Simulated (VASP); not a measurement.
VASP runs on RuAl (space group P1) share one base input (PBE GGA, plane waves, VASP's PBE PAW potentials (set 64)) and change the settings named in each case.

**INCAR**
```
# general
SYSTEM   =  RuAl
PREC     =  Accurate
ENCUT    =  550   # plane-wave cut-off (eV)
LREAL    =  .FALSE.   # projection in real space or not
LASPH    =  .TRUE.   # aspherical one-centre terms

# electronic loop
EDIFF    =  1E-7   # SCF stop (eV)
NELM     =  100   # most electronic steps
ALGO     =  Normal
LMAXMIX  =  4

# smearing
ISMEAR   =  1
SIGMA    =  0.1

# functional
GGA      =  PE   # PBE

# ions
ISIF     =  2   # forces and stress, cell fixed

# output
LWAVE    =  .FALSE.
LCHARG   =  .FALSE.
```

POSCAR:
```
RuAl
1
    2.9900000000     0.0000000000     0.0000000000
    0.0000000000     2.9900000000     0.0000000000
    0.0000000000     0.0000000000     2.9900000000
Al Ru
1 1
Direct
  0.4975390000   0.4920570000   0.4945840000
  0.0024610000   0.0079430000   0.0054160000
```

KPOINTS:
```
Regular mesh
0
G
 10 10 10
0 0 0
```

POTCAR, in this order: Al Ru_pv (PBE.64 set). Program: vasp_std.

```tsv
change	electronic steps
base run	14
NBANDS = 10, NEDOS = 601	14
NBANDS = 11, NEDOS = 601	14
NBANDS = 13, NEDOS = 601	14
NBANDS = 17, NEDOS = 601	12
NBANDS = 25, NEDOS = 601	14
NBANDS = 41, NEDOS = 601	14
NBANDS = 73, NEDOS = 601	14
NBANDS = 137, NEDOS = 601	14
```

The structure was generated: RuAl was put into an ordered model structure, which need not be its known phase. The cell was not relaxed at this level, atoms are displaced from their ideal sites. The electron count is odd and the run is not spin-polarised, which forces a metal.
